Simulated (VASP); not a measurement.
A convergence study with VASP on Ca (space group Fm-3m): a few settings are varied, all else stays as given below, so the limit is that of these other settings.

```yaml
crystal:
  lattice:
    - [0.00000, 2.79837, 2.79837]
    - [2.79837, 0.00000, 2.79837]
    - [2.79837, 2.79837, 0.00000]
  atoms:
    - { symbol: Ca, position: [0.00000, 0.00000, 0.00000] }
```

Calculation: PBEsol GGA, VASP's PBE PAW potentials (set 64) (plane waves; VASP). The last row used: 300 eV cut-off, 22×22×22 Γ-centred mesh shifted by (0.5, 0.5, 0.5), Gaussian smearing of 0.10 eV, potentials Ca_sv.

| setting | E (eV/atom) | pressure (GPa) | irreducible k-points |
|---|---|---|---|
| 2×2×2 mesh | -2.1780 | -0.93 | 2 |
| 3×3×3 mesh | -2.0685 | -1.29 | 6 |
| 4×4×4 mesh | ___ | ___ | 10 |
| 5×5×5 mesh | -2.1308 | -1.40 | 19 |
| 6×6×6 mesh | ___ | -1.35 | 28 |
| 7×7×7 mesh | -2.1290 | -1.36 | 44 |
| 8×8×8 mesh | -2.1277 | -1.35 | 60 |
| 9×9×9 mesh | -2.1276 | -1.35 | 85 |
| 10×10×10 mesh | -2.1277 | -1.35 | 110 |
| 11×11×11 mesh | -2.1275 | -1.35 | 146 |
| 12×12×12 mesh | -2.1278 | -1.35 | 182 |
| 13×13×13 mesh | -2.1278 | -1.35 | 231 |
| 15×15×15 mesh | -2.1278 | -1.35 | 344 |
| 16×16×16 mesh | -2.1277 | -1.35 | 408 |
| 18×18×18 mesh | -2.1277 | -1.35 | 570 |
| 20×20×20 mesh | -2.1278 | -1.35 | 770 |
| 22×22×22 mesh | -2.1278 | -1.35 | 1012 |

Task: What belongs in the gaps?

Result: 
- 6×6×6 mesh, E (eV/atom): -2.1264
- 4×4×4 mesh, E (eV/atom): -2.1185
- 4×4×4 mesh, pressure (GPa): -1.47

Left out are rungs that failed or repeat a setting and relaxations that didn't move; long series are thinned to 24 rows.

The structure is a typed Ca crystal (space group no. 225). The cell was not relaxed at this level.
